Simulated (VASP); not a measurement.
A 1×1 slab of Pt (fcc) (111) against its thickness and the width of the vacuum, ions relaxed. All values below come from PBE GGA, VASP's PBE PAW potentials (set 64) (plane waves; VASP 6.6.1).

Slab and bulk use different k-meshes, so the surface energy is good to a few per cent at best.

```tsv
slab and vacuum	surface energy (J/m²)	work function (eV)
6 layers, 6 Å	1.49	5.55
6 layers, 8 Å	1.50	5.68
6 layers, 10 Å	1.50	5.70
2 layers, 15 Å	1.52	5.68
3 layers, 15 Å	1.51	5.81
4 layers, 15 Å	1.47	5.68
5 layers, 15 Å	1.52	5.70
6 layers, 15 Å	1.49	5.70
7 layers, 15 Å	1.51	5.67
9 layers, 15 Å	1.49	5.69
11 layers, 15 Å	1.50	5.67
13 layers, 15 Å	[?]	[?]
6 layers, 20 Å	1.49	5.71
6 layers, 30 Å	1.49	5.71
```

Q: Complete the blanks.

A: 
- 13 layers, 15 Å, surface energy (J/m²): 1.50
- 13 layers, 15 Å, work function (eV): 5.67

Runs of the series that failed, ran out of time, didn't relax or are held back are left out. So is the 6-layer slab with 4 Å of vacuum: on relaxing, its layers spread apart until the vacuum closed, which leaves stretched bulk with no surface and no work function.

The cell is a thin slab with vacuum, built from Pt (fcc).
